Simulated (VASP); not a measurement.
## CoSi2 with SCAN: from relaxation to properties

Aim: relax CoSi2, then compute properties on the relaxed cell. The steps: magnetic order: ferromagnetic, magnetic order: antiferromagnetic, q = (0, 0, 1/2), magnetic order: antiferromagnetic, q = (1/2, 1/2, 0), the orders side by side, relaxing cell and atoms (SCAN), second relaxation, density, ELF and potential (SCAN), bands along the symmetry lines (SCAN), total and projected DOS (SCAN), volume scan with SCAN and fit for SCAN. The start is a cell from a database of measured crystal structures.

Calculated with VASP 6.6.1; SCAN, spin-polarised from a ferromagnetic start (one magnetic atom a cell); plane waves and PAW (Co, Si), in the first sound run; inputs show where later runs differ.

The database entry behind the starting cell differs from later determinations by our own check (0.1 to 0.3 % short, probably kX units), so it need not match the best structure at ambient conditions.

### Step 1. The structure

It takes space group Fm-3m (No. 225, cubic). The conventional cell has a = 5.356 Å, b = 5.356 Å, c = 5.356 Å, α = 90.00°, β = 90.00°, γ = 90.00°. Co has 8 Si at 2.32 Å nearest. Nearest to Si lie 4 Co at 2.32 Å. Farther neighbours are not listed.

Coordinates:

```
Co Si
1.0
     0.00000    2.67800    2.67800
     2.67800    0.00000    2.67800
     2.67800    2.67800    0.00000
Co Si
1 2
Direct
  0.00000 0.00000 0.00000
  0.25000 0.25000 0.25000
  0.75000 0.75000 0.75000
```

### Step 2. Magnetic order: ferromagnetic

The properties of a magnet depend on its order, so a few collinear patterns are compared first on the cell as listed, beginning with all moments parallel. SCAN adds the kinetic-energy density; it is numerically more delicate than r2SCAN.

Contents of INCAR:

```
SYSTEM = CoSi2
PREC = Accurate
ENCUT = 400
EDIFF = 1E-06
NELM = 100
ISMEAR = 0
SIGMA = 0.05
LREAL = .FALSE.
ALGO = Normal
METAGGA = SCAN
LASPH = .TRUE.
NBANDS = 18
ISPIN = 2
MAGMOM = 2 0 0
LMAXMIX = 4
LORBIT = 11
LWAVE = .FALSE.
LCHARG = .FALSE.
KPAR = 8
ISIF = 2
```

Contents of POSCAR:

```
CoSi2
1.0
    0.0000000000      2.6780000000      2.6780000000
    2.6780000000      0.0000000000      2.6780000000
    2.6780000000      2.6780000000      0.0000000000
Co Si
1 2
Direct
    0.0000000000      0.0000000000      0.0000000000
    0.2500000000      0.2500000000      0.2500000000
    0.7500000000      0.7500000000      0.7500000000
```

Contents of KPOINTS:

```
Automatic mesh
0
Gamma
7 7 7
0 0 0
```

PAW data sets: Co and Si (PBE family, release 64).

The run is started by

```bash
$ mpirun -np 8 vasp_std
```

The log of the run:

```text
[banner, memory and clock lines left out]
running    8 mpi-ranks, on    1 nodes
 distrk:  each k-point on    1 cores,    8 groups
 distr:  one band on    1 cores,    1 groups

 POSCAR found type information on POSCAR CoSi
 POSCAR found :  2 types and       3 ions
|                                                                             |
|           W    W    AA    RRRRR   N    N  II  N    N   GGGG   !!!           |
|           W    W   A  A   R    R  NN   N  II  NN   N  G    G  !!!           |
|           W    W  A    A  R    R  N N  N  II  N N  N  G       !!!           |
|           W WW W  AAAAAA  RRRRR   N  N N  II  N  N N  G  GGG   !            |
|           WW  WW  A    A  R   R   N   NN  II  N   NN  G    G                |
|           W    W  A    A  R    R  N    N  II  N    N   GGGG   !!!           |
|                                                                             |
|     For optimal performance we recommend to set                             |
|       NCORE = 2 up to number-of-cores-per-socket                            |
|     NCORE specifies how many cores store one orbital (NPAR=cpu/NCORE).      |
|     This setting can greatly improve the performance of VASP for DFT.       |
|     The default, NCORE=1 might be grossly inefficient on modern             |
|     multi-core architectures or massively parallel machines. Do your        |
|     Unfortunately you need to use the default for GW and RPA                |
|     calculations (for HF NCORE is supported but not extensively tested      |
|     yet).                                                                   |
|                                                                             |

|                                                                             |
|               ----> ADVICE to this user running VASP <----                  |
|                                                                             |
|     You enforced a specific xc type in the INCAR file but a different       |
|     [... a line on the potential file left out ...]
|     I HOPE YOU KNOW WHAT YOU ARE DOING!                                     |
|                                                                             |

 LDA part: xc-table for (None), standard interpolation
 POSCAR, INCAR and KPOINTS ok, starting setup
 FFT: planning ... GRIDC
 FFT: planning ... GRID_SOFT
 FFT: planning ... GRID
 WAVECAR not read
 entering main loop
       N       E                     dE             d eps       ncg     rms          rms(c)
DAV:   1     0.350848713823E+02    0.35085E+02   -0.57825E+03  1472   0.743E+02
DAV:   2    -0.388877994606E+02   -0.73973E+02   -0.66389E+02  1546   0.175E+02
DAV:   3    -0.421062411531E+02   -0.32184E+01   -0.31389E+01  1798   0.411E+01
DAV:   4    -0.421600379261E+02   -0.53797E-01   -0.53724E-01  1734   0.492E+00
DAV:   5    -0.421616562645E+02   -0.16183E-02   -0.16182E-02  1700   0.883E-01    0.180E+01
DAV:   6    -0.455187882656E+02   -0.33571E+01   -0.26595E+01  1532   0.113E+02    0.222E+01
DAV:   7    -0.382109255648E+02    0.73079E+01   -0.10732E+01  1780   0.769E+01    0.468E+00
DAV:   8    -0.385134832038E+02   -0.30256E+00   -0.15074E+00  1836   0.144E+01    0.302E+00
DAV:   9    -0.384708765925E+02    0.42607E-01   -0.24339E-01  1696   0.669E+00    0.126E+00
DAV:  10    -0.384758967082E+02   -0.50201E-02   -0.17718E-02  1698   0.123E+00    0.511E-01
DAV:  11    -0.384774787079E+02   -0.15820E-02   -0.48069E-03  1720   0.710E-01    0.291E-01
DAV:  12    -0.384772489819E+02    0.22973E-03   -0.14565E-03  1714   0.447E-01    0.113E-01
DAV:  13    -0.384771294924E+02    0.11949E-03   -0.23802E-04  2090   0.171E-01    0.311E-02
DAV:  14    -0.384770588891E+02    0.70603E-04   -0.27313E-05  1890   0.534E-02    0.122E-02
DAV:  15    -0.384769997092E+02    0.59180E-04   -0.15757E-05  1648   0.306E-02    0.761E-03
DAV:  16    -0.384770009131E+02   -0.12039E-05   -0.29749E-06  1446   0.162E-02    0.202E-03
DAV:  17    -0.384770006783E+02    0.23480E-06   -0.11424E-06   984   0.772E-03
   1 F= -.38477001E+02 E0= -.38475706E+02  d E =-.258850E-02  mag=    -0.0009
```

The job ended after 14 s (8 MPI ranks of Intel Xeon 6975P-C (Granite Rapids), shared host; peak memory 1.5 GiB; 1.8 min of CPU time).

Lines that name or quote the potential files are left out of all logs, and their timing lines are given in words.

From OUTCAR (step 2):

```text
ion  position               nearest neighbor table
   1  0.000  0.000  0.000-   3 2.32   2 2.32   3 2.32   2 2.32   3 2.32   3 2.32   2 2.32   2 2.32

  LATTYP: Found a face centered cubic cell.
 ALAT       =     5.3560000000

 Subroutine GETGRP returns: Found 48 space group operations
 (whereof 48 operations were pure point group operations)

The static configuration has the point symmetry O_h .

 Found     20 irreducible k-points:

   k-points           NKPTS =     20   k-points in BZ     NKDIM =     20   number of bands    NBANDS=     18

   dimension x,y,z NGX =    28 NGY =   28 NGZ =   28
   dimension x,y,z NGXF=    56 NGYF=   56 NGZF=   56

   ENCUT  =  400.0 eV  29.40 Ry    5.42 a.u.   6.18  6.18  6.18*2*pi/ulx,y,z

   NELECT =      17.0000    total number of electrons

 k-points in reciprocal lattice and weights: Automatic mesh
   0.00000000  0.00000000  0.00000000       0.003
   0.14285714  0.00000000  0.00000000       0.023
   0.28571429  0.00000000  0.00000000       0.023
   0.42857143  0.00000000  0.00000000       0.023
   0.14285714  0.14285714  0.00000000       0.017
   0.28571429  0.14285714  0.00000000       0.070
   0.42857143  0.14285714  0.00000000       0.070
  -0.42857143  0.14285714  0.00000000       0.070
  -0.28571429  0.14285714  0.00000000       0.070
[...]
-0.42857143  0.42857143  0.14285714       0.070
  -0.28571429  0.42857143  0.14285714       0.070

 average (electrostatic) potential at core
       1 -83.1145       2 -82.5214       3 -82.5214

 E-fermi :  10.0409

 spin component 1
 k-point     1 :       0.0000    0.0000    0.0000
  band No.  band energies     occupation
    ...
      2       5.7739      1.00000
      3       5.7739      1.00000
      4       5.7740      1.00000
      5       7.9005      1.00000
      6       7.9008      1.00000
      7      11.0271      0.00000
      8      13.4888      0.00000
      9      13.4888      0.00000
     10      13.4888      0.00000
     11      13.5994      0.00000
    ...

 k-point     2 :       0.1429    0.0000    0.0000
  band No.  band energies     occupation
    ...
      2       5.0332      1.00000
      3       5.8832      1.00000
      4       5.8833      1.00000
      5       7.8197      1.00000
      6       7.8200      1.00000
      7      10.5231      0.00000
      8      11.9109      0.00000
      9      12.2199      0.00000
     10      12.2199      0.00000
     11      14.6141      0.00000
    ...

 k-point     3 :       0.2857    0.0000    0.0000
  band No.  band energies     occupation
    ...
      3       6.1146      1.00000
      4       6.1147      1.00000
      5       7.7830      1.00000
      6       7.7832      1.00000
      7       8.7181      1.00000
      8      10.8879      0.00000
      9      10.8879      0.00000
     10      12.6892      0.00000
     11      13.9333      0.00000
     12      13.9333      0.00000
    ...

 k-point     4 :       0.4286    0.0000    0.0000
  band No.  band energies     occupation
    ...
      5       7.8387      1.00000
      6       8.1054      1.00000
      7       8.1057      1.00000
      8       9.7239      1.00000
      9       9.7240      1.00000
     10      12.9567      0.00000
     11      13.5933      0.00000
     12      13.5934      0.00000
     13      14.5875      0.00000
     14      19.9917      0.00000
    ...

 k-point     5 :       0.1429    0.1429    0.0000
  band No.  band energies     occupation
    ...
      2       5.1357      1.00000
      3       5.7902      1.00000
      4       5.7902      1.00000
      5       7.4965      1.00000
      6       8.0054      1.00000
      7      11.0935      0.00000
      8      11.0936      0.00000
      9      11.3463      0.00000
     10      11.8630      0.00000
     11      14.0589      0.00000
    ...

 k-point     6 :       0.2857    0.1429    0.0000
  band No.  band energies     occupation
    ...
      3       5.9018      1.00000
      4       5.9858      1.00000
      5       7.0791      1.00000
      6       8.0866      1.00000
      7       9.0482      1.00000
      8      10.1027      0.04036
      9      10.7338      0.00000
     10      12.0973      0.00000
     11      14.3545      0.00000
     12      15.1415      0.00000
    ...

  Total       -1.4032643     -1.4032643     -1.4032643     -0.0000000     -0.0000000      0.0000000
  in kB      -58.5313219    -58.5313219    -58.5313219     -0.0000000     -0.0000000      0.0000000
  external PRESSURE =     -58.5313219 kB  Pullay stress =       0.0000000 kB

  energy-cutoff  :      400.00
  volume of cell :       38.41
      direct lattice vectors                 reciprocal lattice vectors
     0.000000000  2.678000000  2.678000000    -0.186706497  0.186706497  0.186706497
     2.678000000  0.000000000  2.678000000     0.186706497 -0.186706497  0.186706497
     2.678000000  2.678000000  0.000000000     0.186706497  0.186706497 -0.186706497

 POSITION                                       TOTAL-FORCE (eV/Angst)
 -----------------------------------------------------------------------------------
      0.00000      0.00000      0.00000        -0.000000      0.000000     -0.000000
      1.33900      1.33900      1.33900        -0.000000      0.000000     -0.000000
      4.01700      4.01700      4.01700         0.000000     -0.000000      0.000000
 -----------------------------------------------------------------------------------
    total drift:                               -0.000000     -0.000000      0.000000

  FREE ENERGIE OF THE ION-ELECTRON SYSTEM (eV)
  ---------------------------------------------------
  free  energy   TOTEN  =       -38.4770006783 eV

  energy  without entropy=      -38.4744121749  energy(sigma->0) =      -38.47570643

 total charge
# of ion       s       p       d       tot
------------------------------------------
    1        0.564   0.754   7.597   8.914
    2        0.712   0.882   0.000   1.594
    3        0.712   0.882   0.000   1.594
--------------------------------------------------
tot          1.988   2.517   7.597  12.101

 magnetization (x)
# of ion       s       p       d       tot
------------------------------------------
    1       -0.000  -0.000  -0.001  -0.001
    2       -0.000  -0.000   0.000  -0.000
    3       -0.000  -0.000   0.000  -0.000
--------------------------------------------------
tot         -0.000  -0.000  -0.001  -0.001

[... 6 further parts left out ...]
```

The k-mesh is coarse for a metal. The PAW data sets were made with PBE, which is usual practice but a small mismatch for other functionals. At this level the cell is under a tension of 5.9 GPa, so at these settings it is away from equilibrium.

This step gave:

| Item | Value |
| --- | --- |
| SCF cycles | 17 |
| electrons | 17 |
| bands | 18 |
| irreducible k-points | 20 |
| symmetry operations | 48 |
| free energy (TOTEN) | -38.48 eV |
| energy at zero smearing | -38.48 eV |
| Fermi energy | 10.04 eV |
| pressure | -5.853 GPa |
| moment of the cell, from the last line of the log | 0 μB |
| metallic | yes |

Spin moment in the PAW sphere by atom:

```csv
atom,spin moment in the PAW sphere (μB)
Co1,-0.0010
Si2,0.0000
Si3,0.0000
```

The moments fall under 0.1 μB, and the mesh shows no gap.

(Part 1 of 6 ends here.)

[Lines on the potential files, build, host, timing and source positions are cut from VASP's logs without a mark.]

[Logs are printed without paths, hosts, clocks, repeated set-up lines and the standing remarks that a program may print on its own settings, such as how far it seeks lower states.]

[Hosts, paths, dates, database ids (printed as entryN), source tags and the programs' standing remarks are cut or masked in the printed files.]

[A measured line is paired with the nearest computed mode of its activity, which favours agreement.]

[In band tables of VASP the shares of atoms and orbitals are scaled to a sum of 1 inside the atoms' spheres.]
